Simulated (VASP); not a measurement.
Given:

```
O47Si23
1.0
    5.00557    -8.66990     0.00000
    5.00557     8.66990     0.00000
    0.00000     0.00000    10.98665
Si O
23 47
Direct
  0.99959   0.23677   0.16978
  0.25104   0.26050   0.99250
  0.22710   0.99198   0.34073
  0.00195   0.24377   0.66589
  0.26432   0.26460   0.50168
  0.23750   0.00045   0.83273
  0.98723   0.72574   0.17088
  0.26176   0.76769   0.00500
  0.24117   0.50138   0.33332
  0.00011   0.73340   0.66450
  0.26433   0.76034   0.50163
  0.23953   0.50796   0.83218
  0.46449   0.17741   0.12687
  0.76949   0.26562   0.99706
  0.73955   0.00187   0.33810
  0.50316   0.23879   0.66780
  0.76674   0.27477   0.49729
  0.74108   0.00158   0.83229
  0.50161   0.74179   0.16972
  0.76509   0.76606   0.00153
  0.50599   0.73938   0.66594
  0.76375   0.75731   0.49539
  0.73718   0.50187   0.83380
  0.12718   0.20540   0.10201
  0.29736   0.42394   0.43688
  0.36890   0.07435   0.23618
  0.41331   0.27985   0.05338
  0.20646   0.12965   0.39710
  0.08161   0.36940   0.27215
  0.13215   0.21199   0.60586
  0.29017   0.42514   0.93721
  0.37557   0.07808   0.73330
  0.42091   0.29010   0.56536
  0.19980   0.12969   0.88826
  0.07926   0.37887   0.77025
  0.12518   0.70678   0.10456
  0.29172   0.92199   0.44247
  0.37143   0.57851   0.22729
  0.42168   0.80301   0.07038
  0.21197   0.63204   0.39457
  0.07429   0.86376   0.27336
  0.13098   0.70191   0.60538
  0.29595   0.93690   0.94961
  0.37513   0.58110   0.73074
  0.42561   0.79266   0.56244
  0.21548   0.64197   0.89568
  0.08229   0.86391   0.77196
  0.62785   0.19873   0.10103
  0.79227   0.43214   0.43470
  0.87034   0.07684   0.23055
  0.92403   0.29526   0.06554
  0.71157   0.13375   0.39776
  0.63394   0.21187   0.60527
  0.79320   0.42273   0.93741
  0.87559   0.08447   0.73108
  0.92502   0.29638   0.56146
  0.70816   0.12941   0.89659
  0.57602   0.37058   0.77393
  0.62688   0.71312   0.09980
  0.79637   0.92454   0.44073
  0.84997   0.56123   0.21742
  0.92455   0.79925   0.06580
  0.69862   0.62953   0.38799
  0.57872   0.87337   0.27449
  0.63646   0.70916   0.60684
  0.79881   0.92575   0.93558
  0.86978   0.57626   0.72999
  0.92576   0.79267   0.56150
  0.70854   0.63067   0.89876
  0.58070   0.87332   0.77022
```

The numbers are results of PBE GGA, VASP's PBE PAW potentials (set 64) (plane waves; VASP 6.6.1), not measurements. Numerical set-up: PREC = Normal, LREAL = Auto, ISYM = 0, EDIFF = 1E-5, 400 eV cut-off, 1×1×1 Γ-centred mesh, Gaussian smearing of 0.050 eV, potentials Si O.

The supercell is sampled at Γ alone, which is coarse: total energies, pressure and levels can be off, energies of defects by several tenths of an eV.

Task: The ions are relaxed. Predict the relaxed structure.

Result: 
```
O47Si23
1.0
    5.00557    -8.66990     0.00000
    5.00557     8.66990     0.00000
    0.00000     0.00000    10.98665
Si O
23 47
Cartesian
  6.11171  -6.52777   1.86828
  2.51332   0.18638  10.86673
  5.97612   6.55520   3.66980
  1.34047   2.09592   7.28598
  2.61135  -0.09445   5.42401
  1.29727  -1.97423   9.17038
  8.42537  -2.26093   1.94446
  5.17149   4.42704   0.15010
  3.68653   2.18845   3.63923
  3.72953   6.28796   7.38727
  5.13936   4.23308   5.50925
  3.84169   2.36970   9.15296
  2.64220  -2.58104   0.96657
  5.04049  -4.25839  10.98107
  3.72262  -6.41566   3.78795
  3.78409  -2.30691   7.32754
  5.27190  -4.26809   5.45453
  3.83990  -6.44208   9.11378
  6.24113   2.11654   1.91212
  7.68736   0.05885   0.01773
  6.31630   1.99251   7.31781
  7.71939  -0.09299   5.51898
  6.22994  -2.00590   9.18003
  1.54461   0.84188   0.98391
  3.60810   0.92163   4.65006
  1.86375  -2.56683   2.35490
  3.23265  -1.14211   0.52534
  1.59129  -0.76604   4.33205
  2.23676   2.47840   2.97493
  1.81272   0.69933   6.59722
  3.60601   1.25444  10.33313
  2.39782  -2.61396   8.18496
  3.48055  -1.24807   6.14998
  1.62596  -0.46025   9.64068
  2.42008   2.63117   8.41358
  4.12272   5.13377   1.11067
  6.05550   5.35538   4.76401
  4.74001   1.83846   2.44972
  6.18613   3.43203   0.90654
  4.16471   3.51739   4.43125
  4.45973   6.78795   3.16108
  4.22581   4.91963   6.67211
  6.36671   5.70844  10.66672
  4.89584   1.78041   8.08535
  6.14821   3.15269   6.18639
  4.46842   3.74274   9.84308
  4.80852   6.59867   8.61153
  3.79953  -3.67556   0.90393
  6.18102  -3.12534   4.74106
  4.70977  -6.90680   2.58117
  5.94954  -5.26075   0.86777
  4.25547  -5.01102   4.39676
  4.32804  -3.68260   6.68455
  5.97123  -3.08466  10.37270
  4.94151  -6.92027   8.02746
  6.19467  -5.44163   6.14928
  4.31642  -5.02909   9.75137
  4.83636  -1.68247   8.40371
  6.69958   0.85983   1.02065
  8.68986   1.12409   4.95762
  6.91822  -2.66310   2.33974
  8.54620  -1.03661   0.84173
  6.85869  -0.66342   4.27882
  7.24825   2.48017   3.12808
  6.74915   0.57676   6.67537
  8.71759   1.10014  10.28397
  7.30702  -2.62374   8.12157
  8.69545  -1.14938   6.33740
  6.78013  -0.63058   9.83714
  7.40869   2.49933   8.41226
```

Task: How much energy does the relaxation gain?

Result: The energy (σ→0) changes by -7.0 meV/atom, in 97 ionic steps.

The cell is a supercell with a defect, built from SiO2 (quartz): vac_Si-vac_O. The run is not spin-polarised, so no state with unpaired spins was tried.
